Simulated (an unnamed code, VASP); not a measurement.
# Cross-check of W27O (S5(210) boundary in bcc W with O (interstitial)) between VASP and the unnamed code, part 3 of 3

Aim: how closely do two programs agree when they are given the same cell, functional and k mesh? Of the first pair: The structure shown is the start of the unnamed-code relaxation below; VASP solves that cell, so the two are compared at the walk's first step.

VASP 6.6.1 and the unnamed code.

So far. Step 4 (Side by side): The forces differ by 62 meV/Å r.m.s., which is 11.2 % of the r.m.s. force of 0.559 eV/Å (both taken over all components). Step 5 (unnamed code: relaxation, PBE): This is the run of step 2 again, met here at its other cell.

**6. VASP: single point, PBE, relaxed atoms in a fixed cell, pair 2**

Level of this step: PBE, no spin polarisation; plane waves and PAW (W, O) (VASP).

The same cell, functional, mesh and smearing now go to VASP, with its own data sets.

The input, INCAR:

```
SYSTEM = W27O
PREC = Accurate
ENCUT = 520
EDIFF = 1E-06
NELM = 120
ISMEAR = -1
SIGMA = 0.1
LREAL = .FALSE.
ALGO = Normal
GGA = PE
NBANDS = 104
LASPH = .TRUE.
LORBIT = 11
LWAVE = .FALSE.
LCHARG = .FALSE.
ISIF = 2
GGA_COMPAT = .FALSE.
KPAR = 4
```

The input, POSCAR:

```
W27O
1.0
    7.0767079352      0.0000000000      0.0000000000
    0.0000000000      3.1648000000      0.0000000000
    0.0000000000      0.0000000000     30.1071114245
W O
27 1
Direct
    0.3999999999      1.0000000000      0.1660737202
    0.6999999999      0.5000000000      0.1895788245
    0.9999999999      1.0000000000      0.2130839288
    0.2999999999      0.5000000000      0.2365890331
    0.6000000000      1.0000000000      0.2600941373
    0.9008182225      0.5000000000      0.2824670749
    0.2031642835      1.0000000000      0.3082526397
    0.5005871706      0.5000000000      0.3323706600
    0.8031366580      1.0000000000      0.3537944816
    0.0997748326      0.5000000000      0.3767778881
    0.4148545393      1.0000000000      0.4056263238
    0.7156956486      0.5000000000      0.4241800015
    0.0085550424      1.0000000000      0.4526250024
    0.6500992077      1.0000000000      0.4953238452
    0.3155050820      0.5000000000      0.5126198806
    0.0194904528      1.0000000000      0.5411277599
    0.7190446032      0.5000000000      0.5654649240
    0.4153608631      1.0000000000      0.5859456833
    0.1188284389      0.5000000000      0.6111512143
    0.8167826488      1.0000000000      0.6356972684
    0.5175853601      0.5000000000      0.6581952624
    0.2196344869      1.0000000000      0.6826997527
    0.9195808869      0.5000000000      0.7055488300
    0.6152662071      1.0000000000      0.7303568930
    0.3126548910      0.5000000000      0.7536417756
    0.0123351053      1.0000000000      0.7755147667
    0.7264382886      0.5000000000      0.7946466180
    0.2391756851      0.5000000000      0.4410066163
```

The input, KPOINTS:

```
Automatic mesh
0
Gamma
4 7 1
0 0 0
```

PAW data sets: W and O (PBE family, release 64).

The run is started by

```sh
$ mpirun -np 4 vasp_std
```

The log of the run:

```text
[banner, memory and clock lines left out]
running    4 mpi-ranks, on    1 nodes
[...]
[... a notice as in an earlier step ...]

 LDA part: xc-table for (Slater+PW92), standard interpolation
 POSCAR, INCAR and KPOINTS ok, starting setup
[...]
entering main loop
       N       E                     dE             d eps       ncg     rms          rms(c)
DAV:   1     0.808840150747E+03    0.80884E+03   -0.70571E+04  2504   0.139E+03
DAV:   2    -0.233744589288E+03   -0.10426E+04   -0.98086E+03  3000   0.334E+02
DAV:   3    -0.359138450315E+03   -0.12539E+03   -0.12058E+03  3824   0.917E+01
DAV:   4    -0.367116160054E+03   -0.79777E+01   -0.76654E+01  3704   0.205E+01
[...]
DAV:  37    -0.344380045907E+03   -0.62074E-05   -0.38836E-06  2328   0.610E-03    0.884E-03
DAV:  38    -0.344380048981E+03   -0.30742E-05   -0.12057E-06  1752   0.340E-03    0.905E-03
DAV:  39    -0.344380049555E+03   -0.57402E-06   -0.58368E-07  1568   0.248E-03
   1 F= -.34438005E+03 E0= -.34407646E+03  d E =-.607181E+00
```

Hardware: 4 MPI ranks of Intel Xeon Platinum 8259CL at 2.50GHz (Skylake/Cascade Lake), shared host.

From OUTCAR (step 6):

```text
  Total      -18.6648722    -24.5035543    -13.0373153      0.0000000      0.0000000     -0.1357421
  in kB      -44.3495247    -58.2227929    -30.9779103      0.0000000      0.0000000     -0.3225361
  external PRESSURE =     -44.5167427 kB  Pullay stress =       0.0000000 kB

 POSITION                                       TOTAL-FORCE (eV/Angst)
 -----------------------------------------------------------------------------------
      2.83068      0.00000      5.00000         0.812805      0.000000      2.032116
      4.95370      1.58240      5.70767        -1.031673      0.000000      0.289767
      7.07671      0.00000      6.41534        -0.109529      0.000000     -0.189278
      2.12301      1.58240      7.12301         0.192244      0.000000     -1.191597
      4.24602      0.00000      7.83068         0.141177      0.000000     -0.422433
      6.37483      1.58240      8.50427         0.003120      0.000000     -0.048555
      1.43773      0.00000      9.28060         0.014868      0.000000      0.042908
      3.54251      1.58240     10.00672        -0.014175      0.000000      0.005791
      5.68356      0.00000     10.65173         0.000889      0.000000      0.015925
      0.70608      1.58240     11.34369        -0.052430      0.000000     -0.126911
      2.93580      0.00000     12.21224         0.119459      0.000000     -0.079514
      5.06477      1.58240     12.77083        -0.010259      0.000000      0.022016
      0.06054      0.00000     13.62723        -0.109566      0.000000      0.038058
      4.60056      0.00000     14.91277         0.057081      0.000000      0.028157
[...]
-----------------------------------------------------------------------------------
    total drift:                                0.000534      0.000000      0.001548

  FREE ENERGIE OF THE ION-ELECTRON SYSTEM (eV)
  ---------------------------------------------------
  free  energy   TOTEN  =      -344.3800495550 eV

  energy  without entropy=     -343.7728684663  energy(sigma->0) =     -344.07645901

[... 2 parts as in an earlier step ...]

[... 1 further part left out ...]
[key lines of the parts left out:]
E-fermi :   3.5404
```

**7. Comparison**

What differs besides the data sets and the points named for the pairs above, as far as they apply: the data sets hold 384 valence electrons in the unnamed code (on its PAW soft_1 files) and 168 in VASP. Total energies have different zeros and are not compared.

Forces on 7 of the 28 atoms, those with the largest forces and the largest differences (eV/Å; atoms numbered as in POSCAR):

```csv
atom,"unnamed code x, y, z","VASP x, y, z"
W1,"0.719, 0.000, 1.812","0.813, 0.000, 2.032"
W2,"-0.965, 0.000, 0.107","-1.032, 0.000, 0.290"
W3,"-0.054, 0.000, -0.356","-0.110, 0.000, -0.189"
W4,"0.185, 0.000, -1.169","0.192, 0.000, -1.192"
W5,"0.120, 0.000, -0.375","0.141, 0.000, -0.422"
W26,"-0.004, 0.000, -0.002","-0.142, 0.000, -0.161"
W27,"0.001, 0.000, 0.001","0.126, 0.000, -0.313"
```

The forces differ by 70 meV/Å r.m.s., which is 22.9 % of the r.m.s. force of 0.307 eV/Å (both taken over all components).

**8. Summary of results**

```json
{
  "r.m.s. force difference (single point, PBE, start cell, pair 1)": "11 % of the r.m.s. force",
  "r.m.s. force difference (single point, PBE, relaxed atoms in a fixed cell, pair 2)": "23 % of the r.m.s. force"
}
```

The r.m.s. force difference is 23 % of the r.m.s. force (single point, PBE, relaxed atoms in a fixed cell, pair 2), beyond the 3 % picked in this series as the mark of a large difference. The data sets hold unlike numbers of valence electrons (384 in the unnamed code and 168 in VASP), so part of the differences may come from the potentials. What causes the difference of the single point, PBE, start cell, pair 1 pair stays open here. What causes the difference of the single point, PBE, relaxed atoms in a fixed cell, pair 2 pair stays open here. How closely two codes agree says nothing of how well the functional describes the real material.

[Lines on the potential files, build, host, timing and source positions are cut from VASP's logs without a mark.]

[Logs are printed without paths, hosts, clocks, repeated set-up lines and the standing remarks that a program may print on its own settings, such as how far it seeks lower states.]

[Hosts, paths, dates, database ids (printed as entryN), source tags and the programs' standing remarks are cut or masked in the printed files.]

[VASP runs that did not converge can be left out without a line of their own.]
